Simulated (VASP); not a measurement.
Method: HSE06 screened hybrid, VASP's PBE PAW potentials (set 64) (plane waves; VASP).

Input for VASP

INCAR:
```
! general
SYSTEM    =  Na2CN2
PREC      =  Accurate
ENCUT     =  500   ! plane-wave cut-off (eV)
LREAL     =  .FALSE.
LASPH     =  .TRUE.
ISYM      =  3

! electronic loop
EDIFF     =  1E-6   ! SCF stop (eV)
NELM      =  60   ! most electronic steps
ALGO      =  Normal

! smearing
ISMEAR    =  0
SIGMA     =  0.05

! functional
GGA       =  PE   ! PBE
LHFCALC   =  .TRUE.
AEXX      =  0.25
HFSCREEN  =  0.2
PRECFOCK  =  Fast

! ions
ISIF      =  2   ! forces and stress, cell fixed

! output
LWAVE     =  .FALSE.
LCHARG    =  .FALSE.
```

### POSCAR
```
Na2CN2
1
    2.5323321804    -2.5095680379    -0.0049780908
    2.5323321804     2.5095680379    -0.0049780908
   -1.9018207471     0.0000000000     5.2485751211
Na C N
2 1 2
Direct
  0.3247340165   0.3247340165   0.6900472209
  0.6752659835   0.6752659835   0.3099527791
  0.0000000000   0.0000000000   0.0000000000
  0.1555020599   0.1555020599   0.2274494359
  0.8444979401   0.8444979401   0.7725505641
```

File KPOINTS:
```
Automatic mesh
0
Gamma
6 6 4
0 0 0
```

File KPOINTS_OPT:
```
named points and PBE's band edges
9
Reciprocal
  0.000000   0.000000   0.000000 1 ! GAMMA
 -0.500000   0.500000   0.000000 1 ! Y
  0.000000   0.000000   0.500000 1 ! A
 -0.500000  -0.500000   0.500000 1 ! M_2
 -0.500000   0.000000   0.000000 1 ! V_2
 -0.500000   0.000000   0.500000 1 ! L_2
 -0.557230  -0.442770   0.500000 1 ! I
  0.000000   0.000000   0.454550 1 ! near an edge
  0.000000   0.000000   0.045450 1 ! near an edge
```

POTCAR, in this order: Na_pv C N (PBE.64 set). Program: vasp_std. Read from the step before: WAVECAR.

Output

OSZICAR:
```
       N       E                     dE             d eps       ncg     rms          rms(c)
DAV:   1    -0.363142132899E+02   -0.36314E+02   -0.70873E-01  1938   0.776E+00    0.827E-01
DAV:   2    -0.363148836230E+02   -0.67033E-03   -0.44575E-02  1960   0.269E+00    0.490E-01
DAV:   3    -0.363133454511E+02    0.15382E-02   -0.97714E-03  2142   0.949E-01    0.262E-01
DAV:   4    -0.363133525458E+02   -0.70947E-05   -0.99809E-04  2084   0.307E-01    0.152E-01
DAV:   5    -0.363132264318E+02    0.12611E-03   -0.14685E-04  2096   0.113E-01    0.845E-02
DAV:   6    -0.363132025723E+02    0.23859E-04   -0.67913E-05  2230   0.621E-02    0.457E-02
DAV:   7    -0.363131953494E+02    0.72229E-05   -0.80675E-06  1922   0.239E-02    0.262E-02
DAV:   8    -0.363131934790E+02    0.18704E-05   -0.34674E-06  1858   0.140E-02    0.153E-02
DAV:   9    -0.363131933991E+02    0.79972E-07   -0.97344E-07  1384   0.840E-03
   1 F= -.36313193E+02 E0= -.36313193E+02  d E =-.190188E-14
       N       E                     dE             ncg
```

OUTCAR:
```
------------------------ aborting loop because EDIFF is reached ----------------------------------------
  FORCE on cell =-STRESS in cart. coord.  units (eV):
  Direction    XX          YY          ZZ          XY          YZ          ZX
  --------------------------------------------------------------------------------------
  Total       -0.4954000     -0.2989424     -2.5827382      0.0000000      0.0000000     -0.7263265
  in kB      -11.9065249     -7.1848294    -62.0739474      0.0000000      0.0000000    -17.4566489
  external PRESSURE =     -27.0551005 kB  Pullay stress =       0.0000000 kB
  volume of cell :       66.66
      direct lattice vectors                 reciprocal lattice vectors
     2.532332180 -2.509568038 -0.004978091     0.197587194 -0.199237475  0.071595703
     2.532332180  2.509568038 -0.004978091     0.197587194  0.199237475  0.071595703
    -1.901820747  0.000000000  5.248575121     0.000374809  0.000000000  0.190663713
 POSITION                                       TOTAL-FORCE (eV/Angst)
 -----------------------------------------------------------------------------------
      0.33232      0.00000      3.61853         0.011132      0.000000     -0.025966
      2.83052      0.00000      1.62009        -0.011132      0.000000      0.025966
      0.00000      0.00000      0.00000         0.000000      0.000000      0.000000
      0.35500      0.00000      1.19224        -0.294201      0.000000     -0.933778
      2.80785      0.00000      4.04638         0.294201      0.000000      0.933778
 -----------------------------------------------------------------------------------
    total drift:                               -0.000005     -0.000004     -0.000013
  FREE ENERGIE OF THE ION-ELECTRON SYSTEM (eV)
  ---------------------------------------------------
  free  energy   TOTEN  =       -36.3131933991 eV

  energy  without entropy=      -36.3131933991  energy(sigma->0) =      -36.31319340

  exchange ACFDT corr.  =         0.00000000  see jH, gK, PRB 81, 115126
```
(Selected blocks of OUTCAR.)

The structure comes from a computed database's Na2CN2 entry (C2/m); how it stands against other phases isn't given here. It was relaxed first.
